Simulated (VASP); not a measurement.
The cell holds one CsCl (CsCl type) (110) slab, with vacuum along c, ions free to move until forces fall under 0.03 eV/Å, no reconstruction beyond this cell, dipole correction on. Ionisation potential and electron affinity count from the cell's own band edges, surface states included.

Consider the following.

```yaml
crystal:
  lattice:
    - [4.20906, 0.00000, 0.00000]
    - [0.00000, 5.95251, 0.00000]
    - [0.00000, 0.00000, 30.20554]
  atoms:
    - { symbol: Cs, position: [0.00000, 0.50000, 0.30354] }
    - { symbol: Cs, position: [0.00000, 0.00000, 0.40086] }
    - { symbol: Cs, position: [0.00000, 0.50000, 0.50000] }
    - { symbol: Cs, position: [0.00000, 0.00000, 0.59914] }
    - { symbol: Cs, position: [0.00000, 0.50000, 0.69646] }
    - { symbol: Cl, position: [0.50000, 0.00000, 0.30358] }
    - { symbol: Cl, position: [0.50000, 0.50000, 0.40061] }
    - { symbol: Cl, position: [0.50000, 0.00000, 0.50000] }
    - { symbol: Cl, position: [0.50000, 0.50000, 0.59939] }
    - { symbol: Cl, position: [0.50000, 0.00000, 0.69642] }
```

All values below come from PBE GGA, VASP's PBE PAW potentials (set 64) (plane waves; VASP). Run with 400 eV cut-off, 5×4×1 Γ-centred mesh, Gaussian smearing of 0.050 eV, potentials Cs_sv Cl.

Slab and bulk use different k-meshes, so the surface energy is good to a few per cent at best. Unless said otherwise, spin-orbit coupling is left out, though it shifts the bands of the heavy elements here.

### Question
Predict its surface energy, ionisation potential, electron affinity, band gap (on the k-mesh).

### Answer

| Quantity | Result |
|---|---|
| surface energy | 0.14 J/m² |
| ionisation potential | 5.36 eV |
| electron affinity | 1.07 eV |
| band gap (on the k-mesh) | 4.29 eV |

The cell is a thin slab with vacuum, built from CsCl (CsCl type): (110) face.
